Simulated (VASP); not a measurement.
OSZICAR of a VASP run on LiF (rock salt):

OSZICAR:
```
       N       E                     dE             d eps       ncg     rms          rms(c)
DAV:   1     0.376776302284E+02    0.37678E+02   -0.61597E+03  3191   0.125E+03
DAV:   2    -0.890032806668E+01   -0.46578E+02   -0.45214E+02  3425   0.223E+02
DAV:   3    -0.101383065892E+02   -0.12380E+01   -0.12359E+01  4074   0.354E+01
DAV:   4    -0.101519498575E+02   -0.13643E-01   -0.13635E-01  4139   0.354E+00
DAV:   5    -0.101520961099E+02   -0.14625E-03   -0.14625E-03  4007   0.193E-01    0.454E+00
DAV:   6    -0.963143511669E+01    0.52066E+00   -0.28447E+00  3142   0.131E+01    0.143E+00
DAV:   7    -0.963528549587E+01   -0.38504E-02   -0.18849E-02  3923   0.158E+00    0.865E-01
DAV:   8    -0.964204204674E+01   -0.67566E-02   -0.17074E-02  4277   0.176E+00    0.105E-01
DAV:   9    -0.964212550634E+01   -0.83460E-04   -0.83265E-04  3345   0.326E-01    0.433E-02
DAV:  10    -0.964219605278E+01   -0.70546E-04   -0.16196E-04  3396   0.123E-01    0.631E-03
DAV:  11    -0.964219974000E+01   -0.36872E-05   -0.20425E-06  4184   0.196E-02    0.175E-03
DAV:  12    -0.964219968735E+01    0.52641E-07   -0.55119E-07  3401   0.874E-03
   1 F= -.96421997E+01 E0= -.96421997E+01  d E =-.434901E-17
```

Q: Which electronic solver shows in the log?

A: It is blocked Davidson (ALGO = Normal, or the opening steps of other solvers). The INCAR had ALGO = Normal.

Q: Can the final energy be trusted as converged?

A: Self-consistency was reached. It stopped with EDIFF = 1E-7, NELM = 100 (PBE GGA, plane waves, VASP's PBE PAW potentials (set 64)).

The compound is LiF in the rock salt structure. This cell was strained or had an atom moved on purpose.
